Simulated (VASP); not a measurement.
```yaml
crystal:
  lattice:
    - [0.00000, 3.47101, 3.47101]
    - [3.47101, 0.00000, 3.47101]
    - [3.47101, 3.47101, 0.00000]
  atoms:
    - { symbol: Rb, position: [0.00000, 0.00000, 0.00000] }
    - { symbol: Br, position: [0.50000, 0.50000, 0.50000] }
```

These are MS2 meta-GGA, VASP's PBE PAW potentials (set 64) (plane waves; VASP 6.6.1) values and carry that method's errors. Run with 520 eV cut-off, 7×7×7 Γ-centred mesh, tetrahedra with Blöchl corrections, potentials Rb_sv Br.

### Question
Tabulate the total density of states (states/eV per cell) against energy (eV; zero at the valence-band maximum or, without a gap, the Fermi level).

### Answer

(E (eV), DOS (states/eV)): (-9.96, 0.00); (-9.72, 0.00); (-9.48, 0.00); (-9.24, 0.00); (-9.00, 0.00); (-8.76, 39.4); (-8.52, 0.00); (-8.28, 0.00); (-8.16, 0.00); (-7.92, 0.00); (-7.68, 0.00); (-7.44, 0.00); (-7.20, 0.00); (-6.96, 0.00); (-6.72, 0.00); (-6.48, 0.00); (-6.24, 0.00); (-6.00, 0.00); (-5.76, 0.00); (-5.52, 0.00); (-5.28, 0.00); (-5.04, 0.00); (-4.80, 0.00); (-4.56, 0.00); (-4.44, 0.00); (-4.20, 0.00); (-3.96, 0.00); (-3.72, 0.00); (-3.48, 0.00); (-3.24, 0.00); (-3.00, 0.00); (-2.76, 0.00); (-2.52, 0.00); (-2.28, 0.00); (-2.04, 0.00); (-1.80, 0.00); (-1.56, 0.00); (-1.32, 0.00); (-1.08, 0.00); (-0.84, 0.42); (-0.72, 3.42); (-0.48, 4.81); (-0.24, 19.1); (0.00, 0.67); (0.24, 0.00); (0.48, 0.00); (0.72, 0.00); (0.96, 0.00); (1.20, 0.00); (1.44, 0.00); (1.68, 0.00); (1.92, 0.00); (2.16, 0.00); (2.40, 0.00); (2.64, 0.00); (2.88, 0.00); (3.00, 0.00); (3.24, 0.00); (3.48, 0.00); (3.72, 0.00); (3.96, 0.00); (4.20, 0.00); (4.44, 0.00); (4.68, 0.00); (4.92, 0.00); (5.16, 0.03); (5.40, 0.12); (5.64, 0.17); (5.88, 0.22); (6.12, 0.30); (6.36, 0.81); (6.60, 1.35); (6.72, 1.35); (6.96, 2.07); (7.20, 4.22); (7.44, 1.86); (7.68, 2.38); (7.92, 2.66); (8.16, 0.48); (8.40, 0.42)
Within 2 eV below the valence-band maximum the largest weight inside VASP's projection spheres is Br p.

The compound is RbBr in the rock salt structure. It was relaxed first.
